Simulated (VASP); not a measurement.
```yaml
crystal:
  lattice:
    - [2.83983, 0.00000, 0.00000]
    - [0.00000, 2.83983, 0.00000]
    - [0.00000, 0.00000, 2.83983]
  atoms:
    - { symbol: Al, position: [0.50000, 0.50000, 0.50000] }
    - { symbol: Fe, position: [0.00000, 0.00000, 0.00000] }
```

Level of theory: PBEsol GGA, VASP's PBE PAW potentials (set 64) (plane waves; VASP). Run with 480 eV cut-off, 16×16×16 Γ-centred mesh, first-order Methfessel-Paxton smearing of 0.10 eV, potentials Al Fe.

Each row applies one change to this cell, which was relaxed at other settings and keeps the small stress of the first row; at a fixed cut-off the stress holds a Pulay part, so it need not integrate to ΔE exactly. Stress is in GPa, positive when the cell is compressed.

```tsv
change	ΔE (meV/atom)	σxx	σyy	σzz	largest shear component, with its sign (GPa)	largest force (eV/Å)
none	0.0	0.20	0.20	0.20	0.00	0.000
uniaxial strain of +0.5 % along z	0.2	-0.53	-0.53	-1.22	0.00	0.000
uniaxial strain of -0.5 % along z	0.3	0.98	0.98	1.70	0.00	0.000
uniaxial strain of +1.0 % along z	0.8	-1.24	-1.24	-2.59	0.00	0.000
uniaxial strain of -1.0 % along z	1.2	1.75	1.75	3.23	0.00	0.000
uniaxial strain of +1.5 % along z	2.0	-1.94	-1.94	-3.91	0.00	0.000
uniaxial strain of -1.5 % along z	2.7	2.52	2.52	4.80	0.00	0.000
uniaxial strain of +2.0 % along z	3.6	-2.61	-2.61	-5.19	0.00	0.000
uniaxial strain of -2.0 % along z	4.7	3.33	3.33	6.44	0.00	0.000
uniaxial strain of +2.5 % along z	5.7	-3.27	-3.27	-6.43	0.00	0.000
uniaxial strain of -2.5 % along z	7.3	4.16	4.16	8.15	0.00	0.000
uniaxial strain of +3.0 % along z	8.2	-3.91	-3.91	-7.62	0.00	0.000
uniaxial strain of -3.0 % along z	10.5	5.01	5.01	9.93	0.00	0.000
```

Failed runs are left out, and for metals the shear rows, which the mesh's noise covers.

The compound is FeAl in the CsCl type structure. The run is not spin-polarised, so no magnetic state was tried. The electron count is odd and the run is not spin-polarised, which forces a metal.
